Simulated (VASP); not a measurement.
Computed with LDA (Ceperley-Alder, Perdew-Zunger), VASP's LDA PAW potentials (set 64) (plane waves; VASP). For the first row: Run with 400 eV cut-off, 9×9×2 Γ-centred mesh, tetrahedra with Blöchl corrections, potentials Mo_sv Se.

| system | energy (eV/atom) |
|---|---|
| MoSe$_{2}$ (2H layered) | -7.5443 |
| Mo (bcc) | -12.1292 |
| Se (trig) | -4.1591 |

The references are the elements' solids at the same level; no temperature or zero-point terms are added.

Task: What is the formation energy per atom of MoSe2?

Result: The references average (2×(-12.1292) + 4×(-4.1591))/6 = -6.8158 eV, so the formation energy is -7.5443 − (-6.8158) = -0.728 eV/atom.
